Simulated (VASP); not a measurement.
Given:

```yaml
crystal:
  lattice:
    - [2.06295, -3.57314, 0.00000]
    - [2.06295, 3.57314, 0.00000]
    - [0.00000, 0.00000, 6.70342]
  atoms:
    - { symbol: Cd, position: [0.66667, 0.33333, 0.50002] }
    - { symbol: Cd, position: [0.33333, 0.66667, 0.00002] }
    - { symbol: S, position: [0.66667, 0.33333, 0.87698] }
    - { symbol: S, position: [0.33333, 0.66667, 0.37698] }
```

Computed with PBEsol GGA, VASP's PBE PAW potentials (set 64) (plane waves; VASP). Run with 480 eV cut-off, 12×12×6 Γ-centred mesh, Gaussian smearing of 0.050 eV, potentials Cd S.

Each row applies one change to this cell, which was relaxed at other settings and keeps the small stress of the first row; at a fixed cut-off the stress holds a Pulay part, so it need not integrate to ΔE exactly. Stress is in GPa, positive when the cell is compressed; gaps are those on the k-mesh, and 0.00 means metallic.

| change | ΔE (meV/atom) | σxx | σyy | σzz | largest shear component, with its sign (GPa) | gap (eV) |
|---|---|---|---|---|---|---|
| none | 0.0 | 0.35 | 0.35 | 0.41 | 0.00 | 1.10 |
| isotropic strain of +0.5 % | 0.1 | -0.54 | -0.54 | -0.48 | 0.00 | 1.07 |
| isotropic strain of -0.5 % | 2.1 | 1.34 | 1.34 | 1.40 | 0.00 | 1.13 |
| isotropic strain of +1.0 % | 2.2 | -1.39 | -1.39 | -1.34 | 0.00 | 1.03 |
| isotropic strain of -1.0 % with the ions relaxed | 6.5 | 2.38 | 2.38 | 2.46 | 0.00 | 1.17 |
| isotropic strain of +1.5 % | 6.3 | -2.18 | -2.18 | -2.12 | 0.00 | 1.00 |
| isotropic strain of -1.5 % with the ions relaxed | 13.3 | 3.51 | 3.51 | 3.60 | 0.00 | 1.20 |
| isotropic strain of +2.0 % | 12.2 | -2.91 | -2.91 | -2.85 | 0.00 | 0.97 |
| isotropic strain of -2.0 % with the ions relaxed | 22.7 | 4.72 | 4.72 | 4.82 | 0.00 | 1.23 |
| isotropic strain of +2.5 % | 19.9 | -3.58 | -3.58 | -3.52 | 0.00 | 0.93 |
| isotropic strain of -2.5 % with the ions relaxed | 34.8 | 6.02 | 6.02 | 6.14 | 0.00 | 1.27 |
| isotropic strain of +3.0 % | 29.2 | -4.20 | -4.20 | -4.14 | 0.00 | 0.90 |
| isotropic strain of -3.0 % with the ions relaxed | 49.7 | 7.42 | 7.42 | 7.55 | 0.00 | 1.30 |

Failed runs are left out, and for metals the shear rows, which the mesh's noise covers.

The compound is CdS in the wurtzite structure.
